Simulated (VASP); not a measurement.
VASP runs on ZnCu2GeS4 (space group I-42m) share one base input (PBEsol GGA, plane waves, VASP's PBE PAW potentials (set 64)) and change the settings named in each case.

**POSCAR**
```
ZnCu2GeS4
1
   -2.6100590000     2.6100590000     5.2471030000
    2.6100590000    -2.6100590000     5.2471030000
    2.6100590000     2.6100590000    -5.2471030000
Zn Cu Ge S
1 2 1 4
Direct
  0.0000000000   0.0000000000   0.0000000000
  0.2500000000   0.7500000000   0.5000000000
  0.7500000000   0.2500000000   0.5000000000
  0.5000000000   0.5000000000   0.0000000000
  0.8701200000   0.8701200000   0.4855400000
  0.1298800000   0.6154200000   0.0000000000
  0.3845800000   0.3845800000   0.5144600000
  0.6154200000   0.1298800000   0.0000000000
```

**KPOINTS**
```
Automatic mesh
0
Gamma
5 5 5
0 0 0
```

INCAR:
```
LMAXMIX = 4   ! l cut-off of mixed one-centre charges
PREC = Accurate
GGA = PS   ! PBEsol
LWAVE = F
LASPH = T   ! aspherical one-centre terms
ISIF = 2
LCHARG = F
SIGMA = 0.05
LREAL = F
SYSTEM = ZnCu2GeS4
EDIFF = 1E-6   ! SCF stop (eV)
ALGO = Normal   ! blocked Davidson
NELM = 100   ! most electronic steps
ISMEAR = -1
ENCUT = 300
```

POTCAR, in this order: Zn Cu Ge_d S (PBE.64 set). Program: vasp_std.

```csv
change,E(σ→0) (eV/atom),pressure (GPa),gap on the mesh (eV)
base run,-4.5569,0.86,0.58
"GGA removed, POTCAR Zn Cu Ge_d S (LDA.64 set)",-4.8921,-1.84,0.54
"GGA_COMPAT = .FALSE., LNONCOLLINEAR = .TRUE., LSORBIT = .TRUE., MAGMOM = 0.0 0.0 0.0 0.0 0.0 0.0 0.0 0.0 0.0 0.0 0.0 0.0 0.0 0.0 0.0 0.0 0.0 0.0 0.0 0.0 0.0 0.0 0.0 0.0, program vasp_ncl",-4.5602,0.83,0.56
KPOINTS 4×4×4 Γ-centred mesh,-4.5566,0.86,0.57
"LDAU = .TRUE., LDAUJ = 0 0 0 0, LDAUL = 2 -1 -1 -1, LDAUTYPE = 2, LDAUU = 4.0 0 0 0",…,…,…
```

Problem. Complete the blanks.

Solution. 
- LDAU = .TRUE., LDAUJ = 0 0 0 0, LDAUL = 2 -1 -1 -1, LDAUTYPE = 2, LDAUU = 4.0 0 0 0, E(σ→0) (eV/atom): -4.5188
- LDAU = .TRUE., LDAUJ = 0 0 0 0, LDAUL = 2 -1 -1 -1, LDAUTYPE = 2, LDAUU = 4.0 0 0 0, pressure (GPa): 0.36
- LDAU = .TRUE., LDAUJ = 0 0 0 0, LDAUL = 2 -1 -1 -1, LDAUTYPE = 2, LDAUU = 4.0 0 0 0, gap on the mesh (eV): 0.60

Energies of different potentials or functionals have different zeros. At this cut-off the stress carries a Pulay error, which pulls relaxed volumes low.

The structure comes from a computed database's ZnCu2GeS4 entry; how it stands against other phases isn't given here. The cell was not relaxed at this level, and it may have been scaled.
